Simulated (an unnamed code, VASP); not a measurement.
**Cross-check of ZnSe between VASP and the unnamed code**

Wanted: the spread between two codes on one cell, functional and k mesh.

Main program and level: unnamed code; plane waves, with VASP 6.6.1 beside it; dielectric response at LDA.

### Step 1. The starting structure

Symmetry: F-43m, No. 216, cubic system. Conventional cell: a = 5.668 Å, b = 5.668 Å, c = 5.668 Å, α = 90.00°, β = 90.00°, γ = 90.00°. Nearest to Zn lie 4 Se at 2.45 Å. Nearest to Se lie 4 Zn at 2.45 Å. Farther neighbours and most contacts between anions are not listed.

### Step 2. The unnamed code: dielectric response, LDA

The unnamed code runs on its default PAW (the set named soft_2) files.

The response to a field tests empty states and converges slowly with the mesh.

File input.yaml:

```yaml
crystal:
  lattice:
    - [0.0, 2.834, 2.834]
    - [2.834, 0.0, 2.834]
    - [2.834, 2.834, 0.0]
  atoms:
    - { symbol: Zn, position: [0.0, 0.0, 0.0] }
    - { symbol: Se, position: [0.25, 0.25, 0.25] }
hamiltonian:
  xc: lda
  pseudopotentials: { kind: paw }
kpoints:
  mp_grid: { grid: [10, 10, 10] }
scf:
  occupations: { method: fixed }
dielectric:
  method: response
```

On the command line:

```sh
> dft run input.yaml --threads 2 --pin off --max-ram 4608MiB --backend cpu --events-out ev --progress --plain --runs-dir out
```

Numbers of over 12 decimals in the logs are rounded to 6 here.

What it wrote:

```text
Engine: dft, x86_64-unknown-linux-gnu
Pseudopotentials: kind: paw
Pseudopotential: Zn, paw, valence charge 12, recommended cutoff 420 eV (normal), Zn.paw
Pseudopotential: Se, paw, valence charge 16, recommended cutoff 420 eV (normal), Se.paw
Functional definition: SPW92
  exchange = slater_x
  correlation = pw_c
Crystal: 2 atoms, lattice volume = 45.523 Å³
Basis set: ecut = 420 eV, 893 PW (Γ), exchange–correlation on 54×54×54 points (8 copies of the dense FFT grid, shifted against one another)
Bands: 18, of which v1, the nominal top of the filled ones, is band 14 counted from 1 (13 counted from 0)
Symmetry: 24 space group operations
k-points: 171 of 1000 (irreducible under 4 space group operations, time reversal used)
Non-local potential: Zn, projectors of the file, l = 0: 2, l = 1: 2, l = 2: 3, l = 3: 1
Non-local potential: Se, projectors of the file, l = 0: 2, l = 1: 2, l = 2: 3, l = 3: 1
PAW form: soft (Blöchl's): semilocal exchange-correlation on the pseudo side does not see the compensation charge
PAW frozen core: Zn, regenerated for the run's functional, and the local potential with it (the file was generated under x = pbe(κ = 0.804, μ = 0.219515), c = pbe(β = 0.066725))
PAW frozen core: Se, regenerated for the run's functional, and the local potential with it (the file was generated under x = pbe(κ = 0.804, μ = 0.219515), c = pbe(β = 0.066725))
PAW one-centre angular grid: Zn, 590 points (default); XC on 64 Gauss nodes
PAW one-centre angular grid: Se, 590 points (default); XC on 64 Gauss nodes
Initial density: superposition of atomic densities (neutral atoms: chi_scale 0, normalization atom), corrected by the library's trained network
Initial wavefunctions: pseudopotential atomic-orbital guess
Functional: x = slater, c = lda
SCF iter   1: F=—  HF=-8630.827111 eV  |F-HF|=—  |Δ(HF+E_count)|=         —  Δρ=5.38e-3  dr2=8.09e-3  ethr=1.77e-3  ⟨swp⟩=5.0  Hψ=14139  notcnv=0  defer=320
preconditioner: auto → none  [insulator: Δε(μ)=0.993 eV  Ē_g=11.846 eV  n_scr=14 (ndim 8)  ℏωp=23.3 eV  f_vac=0.121  ε∞_Penn≈4.9]
SCF iter   2: F=—  HF=-8630.824660 eV  |F-HF|=—  |Δ(HF+E_count)|=   2.45e-3  Δρ=2.04e-3  dr2=8.96e-4  ethr=2.89e-5  ⟨swp⟩=2.0  Hψ=6164  notcnv=0  defer=334
SCF iter   3: F=—  HF=-8630.824562 eV  |F-HF|=—  |Δ(HF+E_count)|=   9.71e-5  Δρ=1.36e-3  dr2=3.67e-4  ethr=3.20e-6  ⟨swp⟩=2.0  Hψ=4796  notcnv=0  defer=334
SCF iter   4: F=—  HF=-8630.824479 eV  |F-HF|=—  |Δ(HF+E_count)|=   8.40e-5  Δρ=2.88e-4  dr2=3.62e-5  ethr=1.31e-6  ⟨swp⟩=2.0  Hψ=4792  notcnv=0  defer=334
SCF iter   5: F=—  HF=-8630.824461 eV  |F-HF|=—  |Δ(HF+E_count)|=   1.71e-5  Δρ=1.97e-5  dr2=2.02e-7  ethr=1.29e-7  ⟨swp⟩=2.0  Hψ=4446  notcnv=0
SCF iter   6: F=—  HF=-8630.824461 eV  |F-HF|=—  |Δ(HF+E_count)|=   5.71e-8  Δρ=4.24e-6  dr2=4.77e-9  ethr=7.22e-10  ⟨swp⟩=2.0  Hψ=5362  notcnv=0
SCF iter   7: F=—  HF=-8630.824461 eV  |F-HF|=—  |Δ(HF+E_count)|=   2.30e-9  Δρ=1.43e-6  dr2=3.97e-10  ethr=1.70e-11  ⟨swp⟩=2.0  Hψ=5472  notcnv=0
SCF iter   8: F=-8630.824461 eV  HF=-8630.824461 eV  |F-HF|=7.28e-12  |Δ(HF+E_count)|=  9.09e-11  Δρ=1.43e-7  dr2=6.80e-12  ethr=1.00e-12  ⟨swp⟩=3.6  Hψ=8604  notcnv=0
SCF 1 converged in 8 iterations: F = -8630.824461 eV  dr2 = 6.80e-12
  greatest PAW one-centre occupation: 1.000 electrons in one spin orbital (limit 2), on the Se atom at site 1 (counted from 0), in its partial waves of l = 2
NSCF: frozen V_eff on 2 k-points
DFPT response loops at Γ: preconditioner auto → none (the input reference at scf.mixing.eps_inf says where Resta's filter doesn't serve); β = 0.50; Broyden in place of MSR1
── the response to a field inside a basis, on 12×12×12 k-points: an SCF that follows is theirs, and a resumed run solves both again ──
Bands: 15, of which v1, the nominal top of the filled ones, is band 14 counted from 1 (13 counted from 0)
k-points: 182
Initial density: handed on by an earlier stage of this run
Initial wavefunctions: pseudopotential atomic-orbital guess (no wavefunctions were taken with the density)
Eigensolver: Dense (182 Hₖ)
SCF iter   1: F=—  HF=-8630.822981 eV  |F-HF|=—  |Δ(HF+E_count)|=         —  Δρ=9.81e-5  dr2=1.62e-6  ethr=1.00e-1
preconditioner: auto → none  [insulator: Δε(μ)=1.106 eV  Ē_g=9.431 eV  n_scr=14 (ndim 8)  ℏωp=23.3 eV  f_vac=0.108  ε∞_Penn≈7.1]
SCF iter   2: F=—  HF=-8630.822979 eV  |F-HF|=—  |Δ(HF+E_count)|=   1.57e-6  Δρ=9.01e-5  dr2=1.68e-6  ethr=5.77e-9
SCF iter   3: F=—  HF=-8630.822979 eV  |F-HF|=—  |Δ(HF+E_count)|=   2.33e-7  Δρ=4.01e-5  dr2=4.67e-7  ethr=5.77e-9
SCF iter   4: F=-8630.822979 eV  HF=-8630.822979 eV  |F-HF|=2.78e-8  |Δ(HF+E_count)|=   3.69e-7  Δρ=1.15e-5  dr2=3.33e-8  ethr=1.67e-9
SCF 1 converged in 4 iterations: F = -8630.822979 eV  dr2 = 3.33e-8
DFPT response loops at Γ: mixed as the last ones told, above
SCF converged after 8 iterations
Free energy (F): -8630.824461 eV
Harris-Foulkes:  -8630.824461 eV  (|F-HF|=7.28e-12)
Internal energy: -8630.824461 eV  (E = F + TS)
E sigma→0 (E₀):  -8630.824461 eV
Fermi energy:    6.450203 eV
--- Per-component energies (eV) ---
  E_band       = -394.225433
  E_kinetic    = 250.771363
  E_local      = -4403.995160  (includes V_loc(G=0)·N_el)
  E_nonlocal   = 27.805479
  E_hartree    = 2034.041262
  E_xc         = -238.918900
  E_vxc        = -151.794406  (∫ρ·V_xc dr)
  E_paw        = -3583.551290  (= ΣΔE_a)
  E_vpaw       = -185.094262  (= ΣTr[D̂ρ^β])
  E_aug_tail   = -0.000896  (compensation charges beyond the density's cutoff)
  E_ewald      = -2720.750824
  E_core_change = 3.774504  (= ΣΔE_core)
  E_smearing   = -0.000000  (= −TS)
  E_closure    = 0.000000  (closes the sum)
  Σ components = -8630.824461   (vs F -8630.824461, Δ=0.00e0)
--- Band table (eV; the first three rows and the last of 171) ---
  k-point 0: bands = [... 10 lower, 0.1537, 6.4502, 6.4502, 6.4502, 7.4815, 12.1673, 12.1673, 12.1673]
  k-point 1: bands = [... 10 lower, 0.1526, 5.4193, 6.3487, 6.3487, 8.3080, 12.0708, 12.3383, 12.3383]
  k-point 2: bands = [... 10 lower, 0.1521, 4.0089, 6.1062, 6.1062, 8.9404, 12.3880, 12.6805, 12.6805]
  k-point 170: bands = [... 10 lower, 0.4292, 1.7032, 3.4697, 4.1918, 11.4388, 11.9858, 13.2018, 14.6346]
--- Dielectric response (ions clamped): 3 representative field directions + reference, inside a basis on a mesh of 1728 k-points (Σ response iterations 15) ---
  ε∞ (high-frequency dielectric tensor):
        7.713324     0.000000     0.000000
        0.000000     7.713324     0.000000
        0.000000     0.000000     7.713324
  Born effective charges Z* (e; rows j = field, columns β = displacement):
    site 0:
         2.05815   -0.00000    0.00000
        -0.00000    2.05815   -0.00000
        -0.00000    0.00000    2.05815
    site 1:
        -2.05815    0.00000   -0.00000
         0.00000   -2.05815    0.00000
         0.00000   -0.00000   -2.05815
  Z* charge neutrality: 3.766e-4 e pre-enforcement
  solved inside a basis spanned on kpoints, on 12×12×12 k-points transformed towards the longest dipole: ε∞ is read to err by 2.1e-2, Z* by 1.7e-2 e (field_mesh: kpoints solves on kpoints); Z* is corrected for what the basis lacks
```

It took 34 s on 2 threads of Intel Xeon Platinum 8488C (Sapphire Rapids), shared host; peak memory 0.91 GiB; 66 s of CPU time.

(Part 1 of 2 ends here.)

[Lines on the potential files, build, host, timing and source positions are cut from VASP's logs without a mark.]

[Logs are printed without paths, hosts, clocks, repeated set-up lines and the standing remarks that a program may print on its own settings, such as how far it seeks lower states.]

[Hosts, paths, dates, database ids (printed as entryN), source tags and the programs' standing remarks are cut or masked in the printed files.]
